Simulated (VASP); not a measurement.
Level of theory: PBEsol GGA, VASP's PBE PAW potentials (set 64) (plane waves; VASP).

VASP ran on this input.

### KPOINTS
```
K-points
0
Gamma
7 7 7
```

### INCAR
```
! general
SYSTEM =Mn3Si
PREC   =Accurate
ENCUT  =300   ! plane-wave cut-off (eV)
LREAL  =.FALSE.
LASPH  =.TRUE.   ! aspherical one-centre terms

! electronic loop
EDIFF  =1E-6
NELM   =100   ! most electronic steps
ALGO   =Normal
LMAXMIX=4   ! l cut-off of mixed one-centre charges

! smearing
ISMEAR =-1   ! Fermi-Dirac
SIGMA  =0.1   ! width (eV)

! functional
GGA    =PS   ! PBEsol

! spin
ISPIN  =2   ! spin-polarised

! ions
ISIF   =2   ! forces and stress, cell fixed

! output
LWAVE  =.FALSE.
LCHARG =.FALSE.
LORBIT =11
```

POSCAR:
```
Mn3Si
1
    0.0000000000     2.8219200000     2.8219200000
    2.8219200000     0.0000000000     2.8219200000
    2.8219200000     2.8219200000     0.0000000000
Mn Si
3 1
Direct
  0.2500000000   0.2500000000   0.2500000000
  0.7500000000   0.7500000000   0.7500000000
  0.5000000000   0.5000000000   0.5000000000
  0.0000000000   0.0000000000   0.0000000000
```

POTCAR, in this order: Mn_pv Si (PBE.64 set). Program: vasp_std. The INCAR's line for the spin-polarised start is left out here.

Output

**OUTCAR**
```
 ion  position               nearest neighbor table
   1  0.250  0.250  0.250-   4 2.44   4 2.44   4 2.44   3 2.44   3 2.44   3 2.44   4 2.44   3 2.44
                             2 2.82   2 2.82   2 2.82   2 2.82   2 2.82   2 2.82
   2  0.750  0.750  0.750-   3 2.44   3 2.44   3 2.44   4 2.44   4 2.44   4 2.44   4 2.44   3 2.44
                             1 2.82   1 2.82   1 2.82   1 2.82   1 2.82   1 2.82
   3  0.500  0.500  0.500-   1 2.44   1 2.44   1 2.44   2 2.44   2 2.44   2 2.44   2 2.44   1 2.44
                             4 2.82   4 2.82   4 2.82   4 2.82   4 2.82   4 2.82
   4  0.000  0.000  0.000-   2 2.44   2 2.44   2 2.44   1 2.44   1 2.44   1 2.44   2 2.44   1 2.44
                             3 2.82   3 2.82   3 2.82   3 2.82   3 2.82   3 2.82
  LATTYP: Found a face centered cubic cell.
 ALAT       =     5.6438400000
 Subroutine PRICEL returns:
 Original cell was already a primitive cell.
 Subroutine GETGRP returns: Found 48 space group operations
The static configuration has the point symmetry O_h .
The dynamic configuration has the point symmetry O_h .
The overall configuration has the point symmetry O_h .
 Subroutine INISYM returns: Found 48 space group operations
 Subroutine IBZKPT returns following result:
 Found     20 irreducible k-points:

 Following reciprocal coordinates:
            Coordinates               Weight
  0.000000  0.000000  0.000000      1.000000
  0.142857  0.000000  0.000000      8.000000
...
```

### OSZICAR
```
       N       E                     dE             d eps       ncg     rms          rms(c)
DAV:   1     0.380104063125E+03    0.38010E+03   -0.18362E+04  2624   0.129E+03
DAV:   2    -0.177787250811E+02   -0.39788E+03   -0.37925E+03  2508   0.414E+02
DAV:   3    -0.372522286072E+02   -0.19474E+02   -0.19039E+02  2753   0.107E+02
DAV:   4    -0.375387341279E+02   -0.28651E+00   -0.28602E+00  2749   0.130E+01
DAV:   5    -0.375439912145E+02   -0.52571E-02   -0.52567E-02  2769   0.180E+00    0.324E+01
DAV:   6    -0.392092728595E+02   -0.16653E+01   -0.38364E+01  2702   0.682E+01    0.312E+01
DAV:   7    -0.421988578935E+02   -0.29896E+01   -0.60439E+01  2612   0.584E+01    0.344E+01
DAV:   8    -0.360936691448E+02    0.61052E+01   -0.20865E+01  2687   0.396E+01    0.705E+00
DAV:   9    -0.361241310093E+02   -0.30462E-01   -0.85406E-01  2606   0.791E+00    0.382E+00
DAV:  10    -0.361917425395E+02   -0.67612E-01   -0.18635E-01  2844   0.373E+00    0.330E+00
DAV:  11    -0.362743520667E+02   -0.82610E-01   -0.12668E-01  3286   0.340E+00    0.199E+00
DAV:  12    -0.363049060276E+02   -0.30554E-01   -0.80856E-02  3304   0.274E+00    0.137E+00
DAV:  13    -0.363142615147E+02   -0.93555E-02   -0.33787E-02  2644   0.143E+00    0.118E+00
DAV:  14    -0.363344528898E+02   -0.20191E-01   -0.31010E-02  3120   0.133E+00    0.970E-01
DAV:  15    -0.363451102682E+02   -0.10657E-01   -0.14378E-02  3289   0.816E-01    0.928E-01
DAV:  16    -0.363695446578E+02   -0.24434E-01   -0.27446E-01  2975   0.409E+00    0.816E-01
DAV:  17    -0.363769865993E+02   -0.74419E-02   -0.30740E-02  2667   0.119E+00    0.660E-01
DAV:  18    -0.363751242744E+02    0.18623E-02   -0.52967E-02  2759   0.203E+00    0.536E-01
DAV:  19    -0.363808004670E+02   -0.56762E-02   -0.37446E-02  2923   0.170E+00    0.111E-01
DAV:  20    -0.363808993789E+02   -0.98912E-04   -0.28799E-03  2858   0.489E-01    0.199E-01
DAV:  21    -0.363810947263E+02   -0.19535E-03   -0.48796E-03  2902   0.591E-01    0.123E-01
DAV:  22    -0.363813618523E+02   -0.26713E-03   -0.62539E-04  2801   0.238E-01    0.150E-02
DAV:  23    -0.363813607917E+02    0.10607E-05   -0.15906E-05  2631   0.342E-02    0.215E-02
DAV:  24    -0.363813651343E+02   -0.43427E-05   -0.11914E-05  2496   0.314E-02    0.513E-03
DAV:  25    -0.363813654017E+02   -0.26733E-06   -0.21692E-06  1470   0.110E-02
   1 F= -.36381365E+02 E0= -.36323685E+02  d E =-.115360E+00  mag=     1.0962
```

**OUTCAR**
```
------------------------ aborting loop because EDIFF is reached ----------------------------------------
  FORCE on cell =-STRESS in cart. coord.  units (eV):
  Direction    XX          YY          ZZ          XY          YZ          ZX
  --------------------------------------------------------------------------------------
  Total       -2.8167506     -2.8167506     -2.8167506     -0.0000000     -0.0000000     -0.0000000
  in kB     -100.4141450   -100.4141450   -100.4141450     -0.0000000     -0.0000000     -0.0000000
  external PRESSURE =    -100.4141450 kB  Pullay stress =       0.0000000 kB
  volume of cell :       44.94
      direct lattice vectors                 reciprocal lattice vectors
     0.000000000  2.821920000  2.821920000    -0.177184328  0.177184328  0.177184328
     2.821920000  0.000000000  2.821920000     0.177184328 -0.177184328  0.177184328
     2.821920000  2.821920000  0.000000000     0.177184328  0.177184328 -0.177184328
 POSITION                                       TOTAL-FORCE (eV/Angst)
 -----------------------------------------------------------------------------------
      1.41096      1.41096      1.41096        -0.000000      0.000000     -0.000000
      4.23288      4.23288      4.23288         0.000000     -0.000000     -0.000000
      2.82192      2.82192      2.82192         0.000000      0.000000      0.000000
      0.00000      0.00000      0.00000         0.000000      0.000000      0.000000
 -----------------------------------------------------------------------------------
    total drift:                               -0.000000      0.000000      0.000000
  FREE ENERGIE OF THE ION-ELECTRON SYSTEM (eV)
  ---------------------------------------------------
  free  energy   TOTEN  =       -36.3813654017 eV

  energy  without entropy=      -36.2660049109  energy(sigma->0) =      -36.32368516

 total charge

# of ion       s       p       d       tot
------------------------------------------
    1        0.351   6.379   5.255  11.985
    2        0.351   6.379   5.255  11.985
    3        0.391   6.379   5.106  11.875
    4        0.723   0.915   0.000   1.639
--------------------------------------------------
tot          1.815  20.053  15.616  37.484

 magnetization (x)

# of ion       s       p       d       tot
------------------------------------------
    1       -0.006  -0.015  -0.653  -0.674
    2       -0.006  -0.015  -0.653  -0.674
    3        0.022   0.025   2.333   2.379
    4        0.020   0.017   0.000   0.037
--------------------------------------------------
tot          0.029   0.012   1.027   1.069
```
(Selected blocks of OUTCAR.)

### OUTCAR
```
 val. band max:       10.6676128641   @ k =   0.2857   0.0000   0.0000

 cond. band min:      10.6999754907   @ k =   0.2857   0.1429   0.0000


 Fermi energy:        10.6932874376

 spin component 1

 k-point     1 :       0.0000    0.0000    0.0000
  band No.  band energies     occupation
      1     -38.3846      1.00000
      2     -38.3846      1.00000
      3     -38.3846      1.00000
      4     -36.6167      1.00000
      5     -36.6167      1.00000
      6     -36.6167      1.00000
      7     -36.5044      1.00000
      8     -36.5044      1.00000
      9     -36.5044      1.00000
     10      -0.5459      1.00000
     11       6.6623      1.00000
     12       6.6624      1.00000
     13       6.9094      1.00000
     14       6.9094      1.00000
     15       6.9094      1.00000
     16       8.0728      1.00000
     17       8.0728      1.00000
     18       8.0728      1.00000
     19      10.6518      0.60219
     20      10.6518      0.60215
     21      11.4148      0.00073
     22      11.4148      0.00073
     23      11.4148      0.00073
     24      12.0044      0.00000
     25      12.0044      0.00000
     26      14.5611      0.00000
     27      15.6464      0.00000
     28      15.6464      0.00000
     29      15.6464      0.00000
     30      16.8872      0.00000
     31      16.8872      0.00000

 k-point     2 :       0.1429    0.0000    0.0000
  band No.  band energies     occupation
      1     -38.3860      1.00000
      2     -38.3860      1.00000
      3     -38.3848      1.00000
      4     -36.6107      1.00000
      5     -36.6107      1.00000
      6     -36.6073      1.00000
      7     -36.5151      1.00000
      8     -36.5092      1.00000
      9     -36.5092      1.00000
     10      -0.2652      1.00000
     11       6.4061      1.00000
     12       6.4061      1.00000
     13       6.5500      1.00000
     14       7.3989      1.00000
     15       7.3989      1.00000
...
```

At this cut-off the stress carries a Pulay error, which pulls relaxed volumes low. The run has a spin-polarised start. Other spin orders were not tried in this run.

The structure comes from a computed database's Mn3Si entry (Fm-3m); how it stands against other phases isn't given here. The cell was not relaxed at this level. The run is one of a series of settings (GGA = PS, POTCAR Mn_pv Si (PBE.64 set) against the base run), some of them coarse on purpose.
